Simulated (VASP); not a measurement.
# KRb2BiF6 (P1) in VASP: single point with r2SCAN

Aim: the single point of KRb2BiF6 with r2SCAN.

Program: VASP 6.6.1. These are calculated values, not measurements. Logs are shortened: lines on timing, memory, paths and dates and some standing lists are left out, and cuts for length are marked.

## 1. The cell of the first run

The typed cell holds 10 atoms: a = 6.821 Å, b = 6.707 Å, c = 6.716 Å, α = 60.78°, β = 60.81°, γ = 61.29°.

## 2. Single point, r2SCAN

File POSCAR:

```
KRb2BiF6
1.0
   -0.1145950000      4.8409690000      4.8034540000
    4.7428300000     -0.0528390000      4.7416980000
    4.7307220000      4.7671050000     -0.0407310000
F K Rb Bi
6 1 2 1
Direct
    0.7641080000      0.2178490000      0.2597400000
    0.2731800000      0.7490220000      0.2257740000
    0.2464590000      0.7336820000      0.7697690000
    0.7722430000      0.2719600000      0.7352610000
    0.2219050000      0.2418280000      0.7694590000
    0.7661250000      0.7715170000      0.2338510000
    0.4715720000      0.5178920000      0.4706340000
    0.2711950000      0.2478370000      0.2439820000
    0.7580200000      0.7481240000      0.7245240000
    0.9978420000      0.9819030000      0.0192620000
```

File INCAR.step1:

```
PREC = Accurate
ENCUT = 520
ISMEAR = -5
SIGMA = 0.1
LREAL = False
LASPH = True
NELM = 100
NBANDS = 53
GGA = PE
ALGO = Normal
EDIFF = 1E-4
LWAVE = True
LCHARG = False
```

File INCAR.step2:

```
PREC = Accurate
ENCUT = 520
EDIFF = 1E-7
ISMEAR = -1
SIGMA = 0.1
LREAL = False
LASPH = True
NELM = 100
ALGO = Normal
ISIF = 2
LWAVE = False
LCHARG = False
METAGGA = R2SCAN
LMIXTAU = True
LORBIT = 11
NBANDS = 53
ISTART = 1
```

File KPOINTS:

```
Automatic mesh
0
Gamma
  3 3 3
  0.5 0 0.5
```

Potentials or basis: VASP PAW PBE potentials, release 64 (F, K_sv, Rb_sv, Bi_d).

Command:

```console
$ cat potpaw_PBE.64/F/POTCAR potpaw_PBE.64/K_sv/POTCAR potpaw_PBE.64/Rb_sv/POTCAR potpaw_PBE.64/Bi_d/POTCAR > POTCAR
$ cp INCAR.step1 INCAR
$ mpirun -np 1 vasp_std > vasp.out
$ cp INCAR.step2 INCAR
$ mpirun -np 1 vasp_std > vasp.out
```

OUTCAR:

```text
PREC = Accurate
   ENCUT = 520
   EDIFF = 1E-7
   ISMEAR = -1
   LREAL = False
   LASPH = True
   NELM = 100
   ISIF = 2
   METAGGA = R2SCAN
   LORBIT = 11
   ISTART = 1

 ion  position               nearest neighbor table
   1  0.764  0.218  0.260-  10 2.28   7 2.49   9 3.17   8 3.32   8 3.51   9 3.62
   2  0.273  0.749  0.226-   7 2.15  10 2.34   8 3.31   9 3.38   8 3.40   9 3.48
   3  0.246  0.734  0.770-  10 2.39   7 2.49   8 3.26   9 3.40   9 3.44   8 3.53
   4  0.772  0.272  0.735-  10 2.48   7 2.74   9 3.11   8 3.40   8 3.46   9 3.60
   5  0.222  0.242  0.769-  10 2.32   7 2.53   9 3.35   8 3.36   8 3.38   9 3.56
   6  0.766  0.772  0.234-  10 2.12   7 2.64   9 3.20   8 3.35   9 3.53   8 3.55
   7  0.472  0.518  0.471-   2 2.15   3 2.49   1 2.49   5 2.53   6 2.64   4 2.74   8 3.82   9 4.03
                             8 4.06   9 4.14   9 4.22   9 4.28   8 4.29   8 4.52
   8  0.271  0.248  0.244-   3 3.26   2 3.31   1 3.32   6 3.35   5 3.36   5 3.38   4 3.40   2 3.40
                             4 3.46   1 3.51   3 3.53   6 3.55   7 3.82   7 4.06  10 4.08  10 4.11
   9  0.758  0.748  0.725-   4 3.11   1 3.17   6 3.20   5 3.35   2 3.38   3 3.40   3 3.44   2 3.48
                             6 3.53   5 3.56   4 3.60   1 3.62  10 3.90   7 4.03   7 4.14  10 4.21
  10  0.998  0.982  0.019-   6 2.12   1 2.28   5 2.32   2 2.34   3 2.39   4 2.48   9 3.90   8 4.08
                             8 4.11   8 4.18   9 4.21   9 4.26   8 4.29   9 4.30

  LATTYP: Found a triclinic cell.
 ALAT       =    11.7701346522
 B/A-ratio  =     0.5698135543
 C/A-ratio  =     0.5821437868
 COS(alpha) =     0.0003210888
 COS(beta)  =     0.3002080572
 COS(gamma) =     0.8612219053

  Lattice vectors:

 A1 = (  -9.6002550000,   4.9466470000,  -4.6799420000)
 A2 = (  -4.7428300000,   0.0528390000,  -4.7416980000)
 A3 = (  -4.8453170000,   0.0738640000,   4.8441850000)

Analysis of symmetry for initial positions (statically):
=====================================================================
 Subroutine PRICEL returns:
 Original cell was already a primitive cell.

 Routine SETGRP: Setting up the symmetry group for a
 triclinic supercell.

 Subroutine GETGRP returns: Found  1 space group operations
 (whereof  1 operations were pure point group operations)
 out of a pool of  2 trial point group operations.

The static configuration has the point symmetry C_1 .

Analysis of symmetry for dynamics (positions and initial velocities):
=====================================================================
 Subroutine PRICEL returns:
 Original cell was already a primitive cell.

[... 136 lines left out ...]
   LORBIT       =     11    0 simple, 1 ext, 2 COOP (PROOUT), +10 PAW based schemes
   METAGGA = R2SCAN    functional components
   LHFCALC =     F    Hartree Fock is set to
   AEXX    =    0.0000 exact exchange contribution
   IVDW    =     0    specifies the selected vdW correction
   LEPSILON=     F    determine dielectric tensor
   LRPA    =     F    only Hartree local field effects (RPA)
 non-spin polarized calculation
  energy-cutoff  :      520.00
  volume of cell :      221.92
 maximum number of plane-waves:      5986
 NGX is ok and might be reduce to    54
   NGX = 25   NGY = 25   NGZ = 25

 number of electron      84.0000004 magnetization

 Free energy of the ion-electron system (eV)
  ---------------------------------------------------
  ext. energy  EPLUGINS =         0.00000000
  ---------------------------------------------------
  free energy    TOTEN  =      -138.09562558 eV

  energy without entropy =     -138.09562558  energy(sigma->0) =     -138.09562558

 E-fermi :   0.9036     XC(G=0):  -8.3944

 val. band max:       -1.5233773597   @ k =   0.1667  -0.3333   0.1667
 cond. band min:       3.5582034579   @ k =   0.1667   0.0000   0.1667
 fundamental gap:      5.0815808176
 Fermi energy:         0.9036201829

 k-point     1 :       0.1667    0.0000    0.1667
  band No.  band energies     occupation
      1     -28.7698      2.00000
      2     -27.1884      2.00000
      3     -27.1159      2.00000
      4     -24.8356      2.00000
      5     -24.1911      2.00000
      6     -23.8435      2.00000
[... 773 lines left out ...]
     52       8.1197      0.00000
     53       8.3550      0.00000

------------------------ aborting loop because EDIFF is reached ----------------------------------------

  FORCE on cell =-STRESS in cart. coord.  units (eV):
  Direction    XX          YY          ZZ          XY          YZ          ZX
  --------------------------------------------------------------------------------------
  -------------------------------------------------------------------------------------
  Total       -3.8066338     -1.5422405     -0.6460666      0.6278375      0.1013886      0.1352257
  in kB      -27.4823217    -11.1343386     -4.6643338      4.5327269      0.7319841      0.9762734
  external PRESSURE =     -14.4269980 kB  Pullay stress =       0.0000000 kB

 VOLUME and BASIS-vectors are now :
 -----------------------------------------------------------------------------
  energy-cutoff  :      520.00
  volume of cell :      221.92
      direct lattice vectors                 reciprocal lattice vectors
    -0.114595000  4.840969000  4.803454000    -0.101847176  0.101949984  0.103007567
     4.742830000 -0.052839000  4.741698000     0.104071964 -0.102374922  0.105657294
     4.730722000  4.767105000 -0.040731000     0.104578792  0.105106538 -0.103432506

 POSITION                                       TOTAL-FORCE (eV/Angst)
 -----------------------------------------------------------------------------------
      2.17442      4.92572      4.69275        -0.758036      0.100389     -0.144727
      4.58925      2.35917      4.85465         0.073156     -2.872649     -0.015933
      7.09305      4.82390      4.63140         1.029494     -0.033223     -0.055471
      4.67968      7.22910      4.96904         0.006371      1.071669     -0.239942
      4.76162      4.72955      2.18124        -0.012905      0.069715     -0.374938
      4.67766      4.78281      7.32882         0.092006     -0.045699     -1.006440
      4.62867      4.49906      4.70169         0.111223      2.610313     -0.031326
      2.29858      2.46284      2.46790        -0.003815     -0.107118     -0.039325
      6.88888      7.08390      7.15898        -0.018784      0.024875     -0.182518
      4.63377      4.87046      9.44819        -0.518710     -0.818271      2.090620
 -----------------------------------------------------------------------------------
    total drift:                                0.000992     -0.001992     -0.000362

  FREE ENERGIE OF THE ION-ELECTRON SYSTEM (eV)
  ---------------------------------------------------
  free  energy   TOTEN  =      -138.0956255805 eV

  energy  without entropy=     -138.0956255804  energy(sigma->0) =     -138.09562558

 total charge

# of ion       s       p       d       tot
------------------------------------------
    1        1.742   4.352   0.000   6.094
    2        1.746   4.368   0.000   6.114
    3        1.740   4.345   0.000   6.085
    4        1.738   4.330   0.000   6.068
    5        1.740   4.352   0.000   6.092
    6        1.745   4.367   0.000   6.113
    7        1.966   5.714   0.050   7.730
    8        1.933   5.409   0.007   7.349
    9        1.934   5.409   0.008   7.350
   10        1.668   0.675  10.028  12.371
--------------------------------------------------
tot         17.952  43.321  10.093  71.366
```

OUTCAR.step1:

```text
PREC = Accurate
   ENCUT = 520
   ISMEAR = -5
   LREAL = False
   LASPH = True
   NELM = 100
[... 1034 lines left out ...]
      2.29858      2.46284      2.46790        -0.009918     -0.114285     -0.051244
      6.88888      7.08390      7.15898         0.000439      0.030927     -0.177662
      4.63377      4.87046      9.44819        -0.540331     -0.828753      2.093810
 -----------------------------------------------------------------------------------
    total drift:                                0.000578      0.000454     -0.000491

  FREE ENERGIE OF THE ION-ELECTRON SYSTEM (eV)
  ---------------------------------------------------
  free  energy   TOTEN  =       -43.2896584354 eV

  energy  without entropy=      -43.2896584354  energy(sigma->0) =      -43.28965844
```

Wall time 10 min (1 thread of Intel Xeon 6975P-C (Granite Rapids), shared host); peak memory 0.47 GiB.

Results:

- Free energy: -138.0956 eV
- Pressure: -1.4 GPa
- Largest force: 2.874 eV/Å
- Band gap on the k mesh: 5.08 eV, indirect (least direct gap 5.12 eV)
- Valence electrons inside the program's atomic spheres: F 6.09, 6.11, 6.08, 6.07; K 7.73; Rb 7.35; Bi 12.37

Forces on the atoms (eV/Å):
```
F   -0.758  0.100 -0.145
F    0.073 -2.873 -0.016
F    1.029 -0.033 -0.055
F    0.006  1.072 -0.240
F   -0.013  0.070 -0.375
F    0.092 -0.046 -1.006
K    0.111  2.610 -0.031
Rb  -0.004 -0.107 -0.039
Rb  -0.019  0.025 -0.183
Bi  -0.519 -0.818  2.091
```

Caveat: the PAW data sets were made with another functional, which shifts forces and pressure a little; spin-orbit coupling is left out, which moves the levels of the heavy elements.
